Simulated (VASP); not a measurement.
A run of VASP 6.6.1 is set up as follows.

File INCAR:

```
SYSTEM = Cu6Ru
  PREC = Accurate
  ENCUT = 520
  EDIFF = 1E-6
  ISMEAR = 0
  SIGMA = 0.2
  LREAL = .FALSE.
  LASPH = .TRUE.
  NELM = 60
  ALGO = Fast
  ISIF = 2
  LWAVE = .FALSE.
  LCHARG = .TRUE.
  GGA = PE
  LELF = .TRUE.
  LVHAR = .TRUE.
  NBANDS = 49
```

File KPOINTS:

```
regular mesh
0
G
  4 4 4
  0 0 0
```

Contents of POSCAR:

```
Cu6Ru
1.0
    0.0000000000      3.6246447200      3.6246447200
    3.6246447200      0.0000000000      3.6246447200
    3.6246447200      3.6246447200      0.0000000000
Cu Ru
6 1
Direct
    0.2498806196      0.7501193804      0.7501193804
    0.7501193804      0.2498806196      0.2498806196
    0.7501193804      0.2498806196      0.7501193804
    0.2498806196      0.7501193804      0.2498806196
    0.7501193804      0.7501193804      0.2498806196
    0.2498806196      0.2498806196      0.7501193804
    0.7500000000      0.7500000000      0.7500000000
```

Potentials or basis: VASP PAW PBE potentials, release 64 (Cu, Ru_pv).

Run with:

```console
$ cat potpaw_PBE.64/Cu/POTCAR potpaw_PBE.64/Ru_pv/POTCAR > POTCAR
$ mpirun -np 1 vasp_std > vasp.out
```

**Question.** Estimate the band gap on the k mesh.

**Answer.** Zero (bands 40 and 41 overlap by 0.54 eV).

**Question.** What does it give for the pressure?

**Answer.** 0.9 GPa.

**Question.** Estimate the largest force.

**Answer.** 0.010 eV/Å.

Forces on the atoms (eV/Å):
```
Cu  -0.010  0.000  0.000
Cu   0.010  0.000  0.000
Cu   0.000 -0.010  0.000
Cu   0.000  0.010  0.000
Cu   0.000  0.000 -0.010
Cu   0.000  0.000  0.010
Ru   0.000  0.000  0.000
```

Caveat: the k points lie up to 0.38 Å⁻¹ apart, too coarse for converged energies and pressures of a metal.

Timing: the PBE single point behind this (7 atoms in its input) took 35 s of wall time on one MPI rank of Intel Xeon 6975P-C (Granite Rapids). The host was shared, so the time is rough.
